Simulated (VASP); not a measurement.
Computed with PW91 GGA, VASP's PBE PAW potentials (set 64) (plane waves; VASP 6.6.1).

The input files of a VASP run:

INCAR:
```
# general
SYSTEM  = CsSnI3
PREC    = Accurate
ENCUT   = 520
LREAL   = .False.
LASPH   = .True.   # aspherical one-centre terms

# electronic loop
EDIFF   = 1E-7
NELM    = 100   # most electronic steps
ALGO    = Normal
LMAXMIX = 4   # l cut-off of mixed one-centre charges

# smearing
ISMEAR  = 0   # Gaussian
SIGMA   = 0.05

# functional
GGA     = 91   # PW91

# ions
ISIF    = 2

# output
LWAVE   = .False.
LCHARG  = .False.
```

### KPOINTS
```
Regular mesh
0
Gamma
 4 4 4
0 0 0
```

POSCAR:
```
CsSnI3
1
    6.1103332289     0.0000000000     0.0000000000
    0.0000000000     6.1103332289     0.0000000000
    0.0000000000     0.0000000000     6.1103332289
Cs Sn I
1 1 3
Direct
  0.0000000000   0.0000000000   0.0000000000
  0.5000000000   0.5000000000   0.5000000000
  0.5000000000   0.0000000000   0.5000000000
  0.0000000000   0.5000000000   0.5000000000
  0.5000000000   0.5000000000   0.0000000000
```

POTCAR, in this order: Cs_sv Sn_d I (PBE.64 set). Program: vasp_std.

What VASP printed:

### OSZICAR
```
       N       E                     dE             d eps       ncg     rms          rms(c)
DAV:   1     0.354476818896E+03    0.35448E+03   -0.18434E+04   520   0.155E+03
DAV:   2     0.292255516081E+02   -0.32525E+03   -0.31665E+03   628   0.312E+02
DAV:   3    -0.125447864239E+02   -0.41770E+02   -0.40729E+02   622   0.121E+02
DAV:   4    -0.141548863706E+02   -0.16101E+01   -0.16046E+01   646   0.287E+01
DAV:   5    -0.142033132193E+02   -0.48427E-01   -0.48417E-01   830   0.470E+00    0.454E+00
DAV:   6    -0.139975219207E+02    0.20579E+00   -0.38167E-01   690   0.376E+00    0.304E+00
DAV:   7    -0.139822771723E+02    0.15245E-01   -0.28854E-01   682   0.255E+00    0.944E-01
DAV:   8    -0.139844961337E+02   -0.22190E-02   -0.45037E-02   604   0.156E+00    0.301E-01
DAV:   9    -0.139844188677E+02    0.77266E-04   -0.19798E-03   728   0.338E-01    0.171E-01
DAV:  10    -0.139847360342E+02   -0.31717E-03   -0.13071E-03   626   0.245E-01    0.708E-02
DAV:  11    -0.139848209560E+02   -0.84922E-04   -0.40344E-04   616   0.143E-01    0.129E-02
DAV:  12    -0.139848268066E+02   -0.58506E-05   -0.32457E-05   662   0.361E-02    0.118E-02
DAV:  13    -0.139848267866E+02    0.19993E-07   -0.19705E-06   638   0.837E-03    0.420E-03
DAV:  14    -0.139848267006E+02    0.86034E-07   -0.34666E-07   562   0.437E-03
   1 F= -.13984827E+02 E0= -.13984443E+02  d E =-.767985E-03
```

### OUTCAR
```
------------------------ aborting loop because EDIFF is reached ----------------------------------------
  FORCE on cell =-STRESS in cart. coord.  units (eV):
  Direction    XX          YY          ZZ          XY          YZ          ZX
  --------------------------------------------------------------------------------------
  Total        2.4805226      2.4805226      2.4805226     -0.0000000      0.0000000      0.0000000
  in kB       17.4204384     17.4204384     17.4204384     -0.0000000      0.0000000      0.0000000
  external PRESSURE =      17.4204384 kB  Pullay stress =       0.0000000 kB
  volume of cell :      228.14
      direct lattice vectors                 reciprocal lattice vectors
     6.110333229  0.000000000  0.000000000     0.163657196  0.000000000  0.000000000
     0.000000000  6.110333229  0.000000000     0.000000000  0.163657196  0.000000000
     0.000000000  0.000000000  6.110333229     0.000000000  0.000000000  0.163657196
 POSITION                                       TOTAL-FORCE (eV/Angst)
 -----------------------------------------------------------------------------------
      0.00000      0.00000      0.00000         0.000000      0.000000      0.000000
      3.05517      3.05517      3.05517         0.000000      0.000000      0.000000
      3.05517      0.00000      3.05517         0.000000      0.000000      0.000000
      0.00000      3.05517      3.05517         0.000000      0.000000      0.000000
      3.05517      3.05517      0.00000         0.000000      0.000000      0.000000
 -----------------------------------------------------------------------------------
    total drift:                                0.000000     -0.000000     -0.000000
  FREE ENERGIE OF THE ION-ELECTRON SYSTEM (eV)
  ---------------------------------------------------
  free  energy   TOTEN  =       -13.9848267006 eV

  energy  without entropy=      -13.9840587159  energy(sigma->0) =      -13.98444271
```
(Selected blocks of OUTCAR.)

The compound is CsSnI3 in the cubic perovskite structure, the ideal cubic form; the compound distorts at low or room temperature. This cell is one point of a volume scan, at 0.94 of the reference volume.
